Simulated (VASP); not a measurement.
# Ce3Sn (Pm-3m) in VASP: single point with PBEsol

Aim: the single point of Ce3Sn with PBEsol.

Everything below comes from runs of VASP 6.6.1. Logs are shortened: lines on timing, memory, paths and dates and some standing lists are left out, and cuts for length are marked.

## (1) The cell of the first run

The structure is cubic, space group Pm-3m (No. 221). The conventional cell has a = 4.727 Å, b = 4.727 Å, c = 4.727 Å, α = 90.00°, β = 90.00°, γ = 90.00°. Within 4.4 Å of Ce (site symmetry 4/mmm) lie 8 Ce at 3.34 Å and 4 Sn at 3.34 Å. Within 4.4 Å of Sn (site symmetry m-3m) lie 12 Ce at 3.34 Å.

## (2) Single point, PBEsol, collinear spin, ferromagnetic start (26.41 Å³/atom)

File INCAR:

```
SYSTEM = Ce3Sn
PREC = Accurate
ENCUT = 520
EDIFF = 1E-6
ISMEAR = 0
SIGMA = 0.05
LREAL = .False.
LASPH = .True.
NELM = 150
ALGO = Normal
ISIF = 2
LWAVE = .False.
LCHARG = .False.
ISPIN = 2
MAGMOM = 0.79 0.79 0.79 0
LORBIT = 11
LMAXMIX = 6
GGA = PS
NBANDS = 37
```

File KPOINTS:

```
Automatic mesh
0
Gamma
  6 6 6
  0 0 0
```

File POSCAR:

```
Ce3Sn
1.0
    4.7271476818      0.0000000000      0.0000000000
    0.0000000000      4.7271476818      0.0000000000
    0.0000000000      0.0000000000      4.7271476818
Ce Sn
3 1
Direct
    0.0000000000      0.5000000000      0.5000000000
    0.5000000000      0.5000000000      0.0000000000
    0.5000000000      0.0000000000      0.5000000000
    0.0000000000      0.0000000000      0.0000000000
```

Potentials or basis: VASP PAW PBE potentials, release 64 (Ce, Sn_d).

Run with:

```
cat potpaw_PBE.64/Ce/POTCAR potpaw_PBE.64/Sn_d/POTCAR > POTCAR
mpirun -np 1 vasp_std > vasp.out
```

OUTCAR:

```text
SYSTEM = Ce3Sn
   PREC = Accurate
   ENCUT = 520
   EDIFF = 1E-6
   ISMEAR = 0
   LREAL = .False.
   LASPH = .True.
   NELM = 150
   ISIF = 2
   ISPIN = 2
   LORBIT = 11
   GGA = PS

 ion  position               nearest neighbor table
   1  0.000  0.500  0.500-   4 3.34   4 3.34   4 3.34   4 3.34
   2  0.500  0.500  0.000-   4 3.34   4 3.34   4 3.34   4 3.34
   3  0.500  0.000  0.500-   4 3.34   4 3.34   4 3.34   4 3.34
   4  0.000  0.000  0.000-   1 3.34   2 3.34   3 3.34   1 3.34   3 3.34   1 3.34   2 3.34   1 3.34
                             2 3.34   3 3.34   3 3.34   2 3.34

  LATTYP: Found a simple cubic cell.
 ALAT       =     4.7271476818

  Lattice vectors:

 A1 = (   4.7271476818,   0.0000000000,   0.0000000000)
 A2 = (   0.0000000000,   4.7271476818,   0.0000000000)
 A3 = (   0.0000000000,   0.0000000000,   4.7271476818)

Analysis of symmetry for initial positions (statically):
=====================================================================
 Subroutine PRICEL returns:
 Original cell was already a primitive cell.

 Routine SETGRP: Setting up the symmetry group for a
 simple cubic supercell.

 Subroutine GETGRP returns: Found 48 space group operations
 (whereof 48 operations were pure point group operations)
 out of a pool of 48 trial point group operations.

The static configuration has the point symmetry O_h .

Analysis of symmetry for dynamics (positions and initial velocities):
=====================================================================
 Subroutine PRICEL returns:
 Original cell was already a primitive cell.

 Routine SETGRP: Setting up the symmetry group for a
 simple cubic supercell.

 Subroutine GETGRP returns: Found 48 space group operations
 (whereof 48 operations were pure point group operations)
 out of a pool of 48 trial point group operations.

The dynamic configuration has the point symmetry O_h .

Analysis of structural, dynamic, and magnetic symmetry:
=====================================================================
 Subroutine PRICEL returns:
 Original cell was already a primitive cell.

 Routine SETGRP: Setting up the symmetry group for a
 simple cubic supercell.

 Subroutine GETGRP returns: Found 48 space group operations
 (whereof 48 operations were pure point group operations)
 out of a pool of 48 trial point group operations.

The overall configuration has the point symmetry O_h .

 Subroutine INISYM returns: Found 48 space group operations
[... 124 lines left out ...]
   IVDW    =     0    specifies the selected vdW correction
   LEPSILON=     F    determine dielectric tensor
   LRPA    =     F    only Hartree local field effects (RPA)
 spin polarized calculation
 Gauss-broadening in eV      SIGMA  =   0.05
  energy-cutoff  :      520.00
  volume of cell :      105.63
 maximum number of plane-waves:      2897
 NGX is ok and might be reduce to    36
   NGX = 17   NGY = 17   NGZ = 17

 number of electron      49.9999996 magnetization       2.5242831

 Free energy of the ion-electron system (eV)
  ---------------------------------------------------
  ext. energy  EPLUGINS =         0.00000000
  ---------------------------------------------------
  free energy    TOTEN  =       -25.58448351 eV

  energy without entropy =      -25.57325045  energy(sigma->0) =      -25.57886698

 E-fermi :   8.9562     XC(G=0): -11.2336

 val. band max:        8.9553186853   @ k =   0.3333   0.0000   0.0000
 cond. band min:       8.9591116913   @ k =   0.5000   0.0000   0.0000
 fundamental gap:      0.0037930060
 Fermi energy:         8.9561961091

 spin component 1

 k-point     1 :       0.0000    0.0000    0.0000
  band No.  band energies     occupation
      1     -25.8422      1.00000
      2     -25.3094      1.00000
      3     -25.3094      1.00000
      4     -11.5398      1.00000
      5     -11.5398      1.00000
      6     -11.5398      1.00000
[... 789 lines left out ...]
     36       9.6018      0.00000
     37       9.7945      0.00000
 Fermi energy:         8.9561961091

 spin component 2

 k-point     1 :       0.0000    0.0000    0.0000
  band No.  band energies     occupation
      1     -25.5052      1.00000
      2     -24.9689      1.00000
      3     -24.9689      1.00000
      4     -11.5427      1.00000
      5     -11.5427      1.00000
      6     -11.5427      1.00000
[... 789 lines left out ...]
     36      10.0020      0.00000
     37      10.1472      0.00000

------------------------ aborting loop because EDIFF is reached ----------------------------------------

  FORCE on cell =-STRESS in cart. coord.  units (eV):
  Direction    XX          YY          ZZ          XY          YZ          ZX
  --------------------------------------------------------------------------------------
  -------------------------------------------------------------------------------------
  Total       -0.9219484     -0.9219484     -0.9219484     -0.0000000      0.0000000     -0.0000000
  in kB      -13.9836218    -13.9836218    -13.9836218     -0.0000000      0.0000000     -0.0000000
  external PRESSURE =     -13.9836218 kB  Pullay stress =       0.0000000 kB

 VOLUME and BASIS-vectors are now :
 -----------------------------------------------------------------------------
  energy-cutoff  :      520.00
  volume of cell :      105.63
      direct lattice vectors                 reciprocal lattice vectors
     4.727147682  0.000000000  0.000000000     0.211544057  0.000000000  0.000000000
     0.000000000  4.727147682  0.000000000     0.000000000  0.211544057  0.000000000
     0.000000000  0.000000000  4.727147682     0.000000000  0.000000000  0.211544057

 POSITION                                       TOTAL-FORCE (eV/Angst)
 -----------------------------------------------------------------------------------
      0.00000      2.36357      2.36357         0.000000      0.000000      0.000000
      2.36357      2.36357      0.00000         0.000000      0.000000      0.000000
      2.36357      0.00000      2.36357         0.000000      0.000000      0.000000
      0.00000      0.00000      0.00000         0.000000      0.000000      0.000000
 -----------------------------------------------------------------------------------
    total drift:                                0.000000      0.000000      0.000000

  FREE ENERGIE OF THE ION-ELECTRON SYSTEM (eV)
  ---------------------------------------------------
  free  energy   TOTEN  =       -25.5844835138 eV

  energy  without entropy=      -25.5732504537  energy(sigma->0) =      -25.57886698

 total charge

# of ion       s       p       d       f       tot
--------------------------------------------------
    1        2.063   5.592   1.137   1.015   9.807
    2        2.063   5.592   1.137   1.015   9.807
    3        2.063   5.592   1.137   1.015   9.807
    4        1.136   1.333   9.966   0.000  12.435
--------------------------------------------------
tot          7.324  18.111  13.377   3.044  41.855

 magnetization (x)

# of ion       s       p       d       f       tot
--------------------------------------------------
    1        0.004   0.003   0.097   0.608   0.712
    2        0.004   0.003   0.097   0.608   0.712
    3        0.004   0.003   0.097   0.608   0.712
    4       -0.005  -0.023   0.008   0.000  -0.020
--------------------------------------------------
tot          0.008  -0.013   0.299   1.823   2.116
```

stdout:

```text
POSCAR found type information on POSCAR CeSn
 POSCAR found :  2 types and       4 ions
 scaLAPACK will be used
 -----------------------------------------------------------------------------
|                                                                             |
|                                                                             |
|     You enforced a specific xc type in the INCAR file but a different       |
|     I HOPE YOU KNOW WHAT YOU ARE DOING!                                     |
|                                                                             |
 -----------------------------------------------------------------------------

 LDA part: xc-table for (Slater+PW92), standard interpolation
 POSCAR, INCAR and KPOINTS ok, starting setup
 FFT: planning ... GRIDC
 FFT: planning ... GRID_SOFT
 FFT: planning ... GRID
 WAVECAR not read
 entering main loop
```

Run time: 5.1 min. Hardware: 1 thread of Intel Xeon Platinum 8559C (Emerald Rapids), shared host; peak memory 0.32 GiB.

What came out:

```yaml
Free_energy: -25.5845 eV
Pressure: -1.4 GPa
Net_moment: 2.52 μB per cell
Site_moments: Ce +0.71; Sn -0.02 μB
Valence_electrons_inside_the_program's_atomic_spheres: Ce 9.81; Sn 12.44
```

Caveat: the magnetic or orbital state may not be the lowest; the PAW data sets were made with another functional, which shifts forces and pressure a little; spin-orbit coupling is left out, which moves the levels of the heavy elements; semilocal functionals describe open f shells poorly, which spoils levels, moments and volumes.
